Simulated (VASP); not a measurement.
Input for VASP

File KPOINTS:
```
kpoints
0
G
  10 10 10
0 0 0
```

### INCAR
```
ENCUT  =  480   ! plane-wave cut-off (eV)
ISIF  =  2
LREAL  =  .False.
NELM  =  100
PREC  =  Accurate
SYSTEM  =  Ge
LASPH  =  .True.   ! aspherical one-centre terms
ISMEAR  =  1
GGA  =  PE
LWAVE  =  .False.
LMAXMIX  =  4   ! l cut-off of mixed one-centre charges
LCHARG  =  .False.
EDIFF  =  1E-7   ! SCF stop (eV)
SIGMA  =  0.1   ! width (eV)
ALGO  =  Normal
```

POSCAR:
```
Ge
1.0
  0.0000000000   2.8743122363   2.8743122363
  2.8743122363   0.0000000000   2.8743122363
  2.8743122363   2.8743122363   0.0000000000
Ge
2
Cartesian
  0.0000000000   0.1500000000  -0.0000000000
  1.4371561182   1.4371561182   1.4371561182
```

POTCAR, in this order: Ge_d (PBE.64 set). Program: vasp_std.

Q: Write an equivalent input for the unnamed code.

A: One equivalent input (not run):
Unnamed-code input:
```yaml
crystal:
  lattice:
    - [0.0000000, 2.8743122, 2.8743122]
    - [2.8743122, 0.0000000, 2.8743122]
    - [2.8743122, 2.8743122, 0.0000000]
  atoms:
    - { symbol: Ge, position: [0.0260932, -0.0260932, 0.0260932] }
    - { symbol: Ge, position: [0.2500000, 0.2500000, 0.2500000] }
kpoints:
  mp_grid: { grid: [10, 10, 10] }
hamiltonian:
  xc: pbe
  pseudopotentials: { kind: paw }
scf:
  occupations: { method: methfessel_paxton, width: 0.1 }
  max_iter: 100
output: { forces: true, stress: true, eigenvalues: true }
```
What does not carry over: each code has its own PAW files, so the cut-off isn't converted (ENCUT is set for VASP's; basis.ecutwfc is left out, and the unnamed code then takes the one that its files recommend); the unnamed code stops its SCF on the density residual and VASP on the energy change (EDIFF).

The compound is Ge in the diamond structure. This cell was strained or had an atom moved on purpose.
